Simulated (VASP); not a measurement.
Here is a VASP 6.6.1 calculation.

Contents of POSCAR:

```
AlCuS3
1.0
    5.9829091800      0.0000000000      0.0000000000
    2.8611099300      5.8480091900      0.0000000000
   -2.8998181500      1.3818927000      4.9770128400
S Al Cu
3 1 1
Direct
    0.3546000000      0.2248000000      0.9717000000
    0.0112000000      0.7636000000      0.5628000000
    0.2734000000      0.7679000000      0.2073000000
    0.2087000000      0.9368000000      0.8520000000
    0.2214000000      0.4290000000      0.3612000000
```

Contents of INCAR.step1:

```
SYSTEM = AlCuS3
PREC     = Accurate       ! precision mode
ENCUT    = 520            ! plane-wave cutoff, eV
ISMEAR   = -5             ! smearing method
SIGMA    = 0.0792         ! smearing width, eV
LREAL    = .FALSE.        ! projectors in reciprocal space
LASPH    = .TRUE.         ! aspherical terms in the spheres
NELM     = 100            ! most SCF steps
LMAXMIX  = 4              ! l up to which the mixer works
GGA      = PE             ! functional
ALGO     = Normal         ! electronic algorithm
EDIFF    = 1E-4           ! SCF threshold, eV
LWAVE    = .TRUE.         ! write WAVECAR
LCHARG   = .FALSE.        ! write CHGCAR
```

The input INCAR.step2:

```
SYSTEM = AlCuS3
PREC     = Accurate       ! precision mode
ENCUT    = 520            ! plane-wave cutoff, eV
EDIFF    = 1E-6           ! SCF threshold, eV
ISMEAR   = 0              ! smearing method
SIGMA    = 0.0792         ! smearing width, eV
LREAL    = .FALSE.        ! projectors in reciprocal space
LASPH    = .TRUE.         ! aspherical terms in the spheres
NELM     = 100            ! most SCF steps
ALGO     = Normal         ! electronic algorithm
ISIF     = 2              ! what is computed and relaxed
LWAVE    = .FALSE.        ! write WAVECAR
LCHARG   = .FALSE.        ! write CHGCAR
LMAXMIX  = 4              ! l up to which the mixer works
METAGGA  = R2SCAN         ! meta-GGA
LMIXTAU  = .TRUE.       
LORBIT   = 10             ! projections on sites
ISTART   = 1
```

Contents of KPOINTS:

```
Automatic mesh
0
Gamma
  4 3 4
  0.5 0.5 0
```

Potentials or basis: VASP PAW PBE potentials, release 64 (S, Al, Cu).

Launch:

```bash
$ cat potpaw_PBE.64/S/POTCAR potpaw_PBE.64/Al/POTCAR potpaw_PBE.64/Cu/POTCAR > POTCAR
$ cp INCAR.step1 INCAR
$ mpirun -np 1 vasp_std > vasp.out
$ cp INCAR.step2 INCAR
$ mpirun -np 1 vasp_std > vasp.out
```

Task: Estimate the pressure.

Result: -5.6 GPa.

Task: Predict the largest force.

Result: 1.643 eV/Å.

Forces on the atoms (eV/Å):
```
S   -1.274 -0.965 -0.379
S    0.242 -0.795 -0.503
S   -0.544 -0.493  0.739
Al   0.664  1.040  0.643
Cu   0.912  1.213 -0.501
```

Caveat: the k mesh is coarse (spacing up to 0.37 Å⁻¹), so the values aren't converged; the PAW data sets were made with another functional, which shifts forces and pressure a little; the run has no spin polarisation.

The r2SCAN single point behind this (5 atoms in its input) needed 5.5 min (wall time) on one MPI rank of Intel Xeon Platinum 8488C (Sapphire Rapids). The host was shared with other jobs, which can slow a run.
